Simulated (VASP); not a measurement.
OSZICAR of a VASP run on YB2 (space group P6/mmm):

**OSZICAR**
```
       N       E                     dE             d eps       ncg     rms          rms(c)
DAV:   1     0.308701802595E+02    0.30870E+02   -0.71844E+03   968   0.108E+03
DAV:   2    -0.228128092160E+02   -0.53683E+02   -0.51155E+02  1200   0.209E+02
DAV:   3    -0.246793989468E+02   -0.18666E+01   -0.18500E+01  1364   0.320E+01
DAV:   4    -0.247331336273E+02   -0.53735E-01   -0.53709E-01  1332   0.526E+00
DAV:   5    -0.247345407337E+02   -0.14071E-02   -0.14071E-02  1408   0.620E-01    0.354E+01
DAV:   6    -0.228870685392E+02    0.18475E+01   -0.43332E+00  1200   0.128E+01    0.280E+01
DAV:   7    -0.228483584206E+02    0.38710E-01   -0.16326E+00  1420   0.786E+00    0.119E+01
DAV:   8    -0.228288264188E+02    0.19532E-01   -0.69431E-01  1152   0.552E+00    0.295E+00
DAV:   9    -0.228028608828E+02    0.25966E-01   -0.14918E-01  1140   0.249E+00    0.658E-01
DAV:  10    -0.228017405862E+02    0.11203E-02   -0.80528E-03  1172   0.727E-01    0.272E-01
DAV:  11    -0.228017606058E+02   -0.20020E-04   -0.36397E-04  1316   0.173E-01    0.364E-02
DAV:  12    -0.228017601651E+02    0.44063E-06   -0.10745E-05  1232   0.286E-02    0.805E-03
DAV:  13    -0.228017597697E+02    0.39544E-06   -0.11888E-06   952   0.800E-03
   1 F= -.22801760E+02 E0= -.22786823E+02  d E =-.298735E-01
```

### Question
Which electronic solver shows in the log?

### Answer
It is blocked Davidson (ALGO = Normal, or the opening steps of other solvers). The INCAR had ALGO = Normal.

### Question
Can the final energy be trusted as converged?

### Answer
The run converged. It stopped with EDIFF = 1E-6, NELM = 100 (PBEsol GGA, plane waves, VASP's PBE PAW potentials (set 64)).

The structure comes from a computed database's YB2 entry (P6/mmm); how it stands against other phases isn't given here. The cell was not relaxed at this level. The electron count is odd and the run is not spin-polarised, which forces a metal.
